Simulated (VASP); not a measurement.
Method: LDA (Ceperley-Alder, Perdew-Zunger), VASP's LDA PAW potentials (set 64) (plane waves; VASP).

VASP input:

POSCAR:
```
MgS
1
    0.0000000000     2.3224927448     2.3224927448
    2.3224927448     0.0000000000     2.3224927448
    2.3224927448     2.3224927448     0.0000000000
Mg S
1 1
Direct
  0.0000000000   0.0000000000   1.0000000000
  0.5000000000   0.5000000000   0.5000000000
```

### INCAR
```
SYSTEM = MgS
PREC = Accurate
ENCUT = 500
EDIFF = 1E-6
NELM = 100
ALGO = Normal
LREAL = .FALSE.
LASPH = .TRUE.
ISMEAR = 0
SIGMA = 0.05
LWAVE = .FALSE.
LCHARG = .FALSE.
IBRION = 2
ISIF = 3
NSW = 40
EDIFFG = -0.02
PSTRESS = 450
```

KPOINTS:
```
Automatic
0
gamma
 10 10 10
```

POTCAR, in this order: Mg S (LDA.64 set). Program: vasp_std.

Predict the energy per atom (σ→0) and band gap (on the k-mesh).

- energy per atom (σ→0) = -4.333 eV/atom
- band gap (on the k-mesh) = 2.80 eV

**OSZICAR**
```
...
DAV:   5    -0.908246990806E+01   -0.77444E-06   -0.77444E-06  1016   0.243E-02    0.658E+00
DAV:   6    -0.873212814533E+01    0.35034E+00   -0.70686E-01   792   0.462E+00    0.514E+00
DAV:   7    -0.866961864626E+01    0.62509E-01   -0.25368E-01   896   0.280E+00    0.285E+00
DAV:   8    -0.866592894680E+01    0.36897E-02   -0.68561E-03   912   0.630E-01    0.795E-01
DAV:   9    -0.866582575328E+01    0.10319E-03   -0.16856E-04  1032   0.108E-01    0.159E-01
DAV:  10    -0.866582380195E+01    0.19513E-05   -0.56511E-06   992   0.189E-02    0.480E-02
DAV:  11    -0.866582378735E+01    0.14598E-07   -0.18369E-07   688   0.322E-03
   1 F= -.16287027E+01 E0= -.16287027E+01  d E =-.162870E+01
```

The compound is MgS in the rock salt structure. It was relaxed first under an external pressure of 45 GPa.
